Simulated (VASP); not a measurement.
**RbBiO₃ (distorted cubic perovskite): a PBE single-point calculation in VASP**

INCAR

```
NBANDS = 29
SIGMA = 0.02
IBRION = -1
LCHARG = .FALSE.
ISMEAR = -1
GGA = PE
NSW = 0
NELM = 120
ISIF = 2
ENCUT = 520
LWAVE = .FALSE.
LREAL = .FALSE.
PREC = Accurate
EDIFF = 1E-7
LASPH = .TRUE.
```

KPOINTS

```
KPOINTS created by Atomic Simulation Environment
0
Gamma
6 6 6
0 0 0
```

POSCAR

```
Rb Bi O
 1.0000000000000000
     4.3722000000000003   -0.0564000000000000    0.0341000000000000
    -0.0564000000000000    4.2126000000000001   -0.0139000000000000
     0.0341000000000000   -0.0139000000000000    4.2438000000000002
 Rb  Bi  O
   1   1   3
Cartesian
  4.3422910600000009  3.9734538399999999  4.0141145900000001
  2.3609057700000000  2.1210671699999999  2.2380973600000003
  2.1330676600000000  2.2864611400000001  0.1501253800000000
  2.1454778900000000  4.1492078299999999  2.1374365100000001
  0.2723928300000000  2.0579711700000001  2.1915430699999998
```

VASP ran with the recommended PBE PAW datasets (42 valence electrons in the cell).

Command

```
mpirun -np 1 vasp_std
```

From OUTCAR

```
k-points           NKPTS =    112   k-points in BZ     NKDIM =    112   number of bands    NBANDS=     29

   NELECT =      42.0000    total number of electrons

   dimension x,y,z NGX =    36 NGY =   32 NGZ =   32
   dimension x,y,z NGXF=    72 NGYF=   64 NGZF=   64

  energy-cutoff  :      520.00
  volume of cell :       78.14
      direct lattice vectors                 reciprocal lattice vectors
     4.372200000 -0.056400000  0.034100000     0.228771499  0.003056853 -0.001828224
    -0.056400000  4.212600000 -0.013900000     0.003056853  0.237426500  0.000753096
     0.034100000 -0.013900000  4.243800000    -0.001828224  0.000753096  0.235655029

 k-points in reciprocal lattice and weights: KPOINTS created by Atomic Simulation Env
   0.00000000  0.00000000  0.00000000       0.005
   0.16666667 -0.00000000  0.00000000       0.009
   0.33333333 -0.00000000 -0.00000000       0.009
   0.50000000 -0.00000000 -0.00000000       0.005
  -0.00000000  0.16666667  0.00000000       0.009
   0.16666667  0.16666667  0.00000000       0.009
   0.33333333  0.16666667 -0.00000000       0.009
   0.50000000  0.16666667 -0.00000000       0.009
   ...

 E-fermi :   2.6866

 k-point     1 :       0.0000    0.0000    0.0000
  band No.  band energies     occupation
      1     -21.0990      2.00000
      2     -19.7371      2.00000
      3     -19.6225      2.00000
      4     -19.1389      2.00000
      5     -19.1218      2.00000
      6     -19.1140      2.00000
      7     -15.3762      2.00000
      8     -12.4150      2.00000
      9     -12.3461      2.00000
     10      -5.5288      2.00000
     11      -5.3546      2.00000
     12      -5.2443      2.00000
     13      -2.3561      2.00000
     14      -2.3245      2.00000
     15      -2.1579      2.00000
     16      -1.7975      2.00000
     17       1.7286      2.00000
     18       1.8429      2.00000
     19       1.9095      2.00000
     20       2.0274      2.00000
     21       2.2114      2.00000
     22       2.2462      2.00000
     23       9.7434      0.00000
     24      10.3631      0.00000
     25      10.7677      0.00000
     26      11.7628      0.00000
     27      12.2796      0.00000
     28      12.9617      0.00000
     29      13.4111      0.00000

 k-point     2 :       0.1667   -0.0000    0.0000
  band No.  band energies     occupation
      1     -21.0908      2.00000
      2     -19.7347      2.00000
      3     -19.5887      2.00000
      4     -19.1405      2.00000
      5     -19.1236      2.00000
      6     -19.1141      2.00000
      7     -15.3108      2.00000
      8     -12.5863      2.00000
      9     -12.4056      2.00000
     10      -5.4778      2.00000
     11      -5.3188      2.00000
     12      -5.2193      2.00000
     13      -3.4380      2.00000
     14      -2.3467      2.00000
     15      -2.1884      2.00000
     16      -0.4104      2.00000
     17       1.6573      2.00000
     18       1.8118      2.00000
     19       1.8900      2.00000
     20       2.0805      2.00000
     21       2.1948      2.00000
     22       2.3435      2.00000
     23       9.9959      0.00000
     24      10.5233      0.00000
     25      10.8864      0.00000
     26      11.8124      0.00000
     27      12.2192      0.00000
     28      12.9888      0.00000
     29      13.2512      0.00000

 k-point     3 :       0.3333   -0.0000   -0.0000
  band No.  band energies     occupation
      1     -21.0743      2.00000
      2     -19.7319      2.00000
      3     -19.5180      2.00000
      4     -19.1435      2.00000
      5     -19.1271      2.00000
      6     -19.1143      2.00000
      7     -15.1301      2.00000
      8     -13.0969      2.00000
      9     -12.3997      2.00000
     10      -5.3730      2.00000
     11      -5.2464      2.00000
     12      -5.1744      2.00000
     13      -4.2372      2.00000
     14      -2.3588      2.00000
     15      -2.1969      2.00000
     16       0.4188      2.00000
     17       1.5824      2.00000
     18       1.7324      2.00000
     19       1.9047      2.00000
     20       2.0887      2.00000
     21       2.1660      2.00000
     22       3.2901      0.00000
     23       9.9211      0.00000
     24      10.8531      0.00000
     25      11.2350      0.00000
     26      11.9064      0.00000
     27      12.3560      0.00000
     28      12.6749      0.00000
     29      13.4426      0.00000

 k-point     4 :       0.5000   -0.0000   -0.0000
  band No.  band energies     occupation
      1     -21.0660      2.00000
      2     -19.7310      2.00000
      3     -19.4818      2.00000
      4     -19.1451      2.00000
      5     -19.1288      2.00000
      6     -19.1143      2.00000
      7     -14.9938      2.00000
      8     -13.3952      2.00000
      9     -12.3963      2.00000
     10      -5.3170      2.00000
     11      -5.2100      2.00000
     12      -5.1564      2.00000
     13      -4.4960      2.00000
     14      -2.3688      2.00000
     15      -2.1988      2.00000
     16       0.4887      2.00000
     17       1.5799      2.00000
     18       1.6622      2.00000
     19       1.9190      2.00000
     20       2.0718      2.00000
     21       2.1444      2.00000
     22       4.2509      0.00000
     23       9.3544      0.00000
     24      10.9922      0.00000
     25      11.3466      0.00000
     26      12.0145      0.00000
     27      12.2535      0.00000
     28      13.4461      0.00000
     29      13.5301      0.00000

 k-point     5 :      -0.0000    0.1667    0.0000
  band No.  band energies     occupation
      1     -21.0896      2.00000
      2     -19.6832      2.00000
      3     -19.6162      2.00000
      4     -19.1414      2.00000
      5     -19.1239      2.00000
      6     -19.1170      2.00000
      7     -15.2920      2.00000
      8     -12.6909      2.00000
      9     -12.3646      2.00000
     10      -5.5023      2.00000
     11      -5.3214      2.00000
     12      -5.2184      2.00000
     13      -3.7650      2.00000
     14      -2.2085      2.00000
     15      -1.9121      2.00000
     16      -0.3629      2.00000
     17       1.6364      2.00000
     18       1.7578      2.00000
     19       1.8750      2.00000
     20       1.9077      2.00000
     21       2.1847      2.00000
     22       2.4868      1.99991
     23      10.0837      0.00000
     24      10.5545      0.00000
     25      11.0346      0.00000
     26      11.5611      0.00000
     27      12.1396      0.00000
     28      13.0615      0.00000
     29      13.6895      0.00000

 k-point     6 :       0.1667    0.1667    0.0000
  band No.  band energies     occupation
      1     -21.0818      2.00000
      2     -19.6826      2.00000
      3     -19.5795      2.00000
      4     -19.1430      2.00000
      5     -19.1255      2.00000
      6     -19.1173      2.00000
      7     -15.2263      2.00000
      8     -12.7554      2.00000
      9     -12.5176      2.00000
     10      -5.5018      2.00000
     11      -5.3159      2.00000
     12      -5.1942      2.00000
     13      -4.3225      2.00000
     14      -2.2014      2.00000
     15      -1.4078      2.00000
     16      -0.0280      2.00000
     17       1.5171      2.00000
     18       1.7414      2.00000
     19       1.8341      2.00000
     20       2.0593      2.00000
     21       2.1779      2.00000
     22       2.6122      1.95266
     23      10.2517      0.00000
     24      10.5166      0.00000
     25      11.1192      0.00000
     26      11.5784      0.00000
     27      12.2439      0.00000
     28      12.9976      0.00000
     29      13.6800      0.00000

 k-point     7 :       0.3333    0.1667   -0.0000
  band No.  band energies     occupation
      1     -21.0670      2.00000
      2     -19.6819      2.00000
      3     -19.5049      2.00000
      4     -19.1455      2.00000
      5     -19.1286      2.00000
      6     -19.1176      2.00000
      7     -15.0444      2.00000
      8     -13.1440      2.00000
      9     -12.6059      2.00000
     10      -5.5378      2.00000
     11      -5.2825      2.00000
     12      -5.1704      2.00000
     13      -4.9201      2.00000
     14      -2.1791      2.00000
     15      -1.1116      2.00000
     16       0.4345      2.00000
     17       1.4503      2.00000
     18       1.6692      2.00000
     19       1.9147      2.00000
     20       2.0739      2.00000
     21       2.2572      2.00000
     22       3.5118      0.00000
     23       9.9447      0.00000
     24      10.5929      0.00000
     25      11.3198      0.00000
     26      11.8155      0.00000
     27      12.5010      0.00000
     28      12.7748      0.00000
     29      13.7983      0.00000

 ...

  Total        1.6185699      5.0231570      3.1271368      0.8829309      0.8260775     -0.1528921
  in kB       33.1851297    102.9885188     64.1148965     18.1025101     16.9368583     -3.1347072
  external PRESSURE =      66.7628483 kB  Pullay stress =       0.0000000 kB

 POSITION                                       TOTAL-FORCE (eV/Angst)
 -----------------------------------------------------------------------------------
      4.34229      3.97345      4.01411         0.553296      0.974586      1.223362
      2.36091      2.12107      2.23810         0.374480     -1.618218     -0.216003
      2.13307      2.28646      0.15013         0.335712     -0.538162     -0.785986
      2.14548      4.14921      2.13744         0.323219      1.438591     -0.007267
      0.27239      2.05797      2.19154        -1.586707     -0.256798     -0.214105
 -----------------------------------------------------------------------------------
    total drift:                               -0.000112      0.000049      0.001220

  FREE ENERGIE OF THE ION-ELECTRON SYSTEM (eV)
  ---------------------------------------------------
  free  energy   TOTEN  =       -24.2204304507 eV

  energy  without entropy=      -24.2175311772  energy(sigma->0) =      -24.21898081
```

```json
{"gap between bands v and c on the k mesh": "-0.52 eV (bands overlap: a metal)", "least direct gap on the k mesh": "0.03 eV", "pressure": "6.7 GPa", "largest force": "1.67 eV/Å"}
```

Band v is the last that the valence electrons fill when counted band by band, and c is the next.

The run took about 2.9 min on one core of a shared host (Intel Xeon Platinum 8488C) and held 0.34 GiB at most.
